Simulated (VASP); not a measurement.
OSZICAR of a VASP run on AlSb (zinc blende):

**OSZICAR**
```
       N       E                     dE             d eps       ncg     rms          rms(c)
DAV:   1     0.147122742720E+02    0.14712E+02   -0.26403E+03  1520   0.669E+02
DAV:   2    -0.849947888319E+01   -0.23212E+02   -0.22580E+02  2056   0.859E+01
DAV:   3    -0.898394655766E+01   -0.48447E+00   -0.48447E+00  1872   0.161E+01
DAV:   4    -0.898733806726E+01   -0.33915E-02   -0.33915E-02  2368   0.165E+00
DAV:   5    -0.898734929037E+01   -0.11223E-04   -0.11223E-04  1984   0.763E-02    0.332E+00
DAV:   6    -0.889626311578E+01    0.91086E-01   -0.10905E-01  1688   0.152E+00    0.203E+00
DAV:   7    -0.886325374507E+01    0.33009E-01   -0.10195E-01  1896   0.160E+00    0.444E-01
DAV:   8    -0.886306949199E+01    0.18425E-03   -0.64757E-03  1592   0.476E-01    0.101E-01
DAV:   9    -0.886319023303E+01   -0.12074E-03   -0.35209E-04  2080   0.132E-01    0.205E-02
DAV:  10    -0.886320335589E+01   -0.13123E-04   -0.11666E-05  2224   0.219E-02    0.125E-02
DAV:  11    -0.886321444615E+01   -0.11090E-04   -0.14029E-05  1744   0.261E-02    0.403E-03
DAV:  12    -0.886321448948E+01   -0.43336E-07   -0.39026E-07  2120   0.383E-03
   1 F= -.88632145E+01 E0= -.88632145E+01  d E =-.728872E-15
```

Question: Which electronic solver shows in the log?

Answer: It is blocked Davidson (ALGO = Normal, or the opening steps of other solvers). The INCAR had ALGO = Normal.

Question: Can the final energy be trusted as converged?

Answer: The run converged. It stopped with EDIFF = 1E-7, NELM = 100 (PBEsol GGA, plane waves, VASP's PBE PAW potentials (set 64)).

The compound is AlSb in the zinc blende structure. This cell was strained or had an atom moved on purpose.
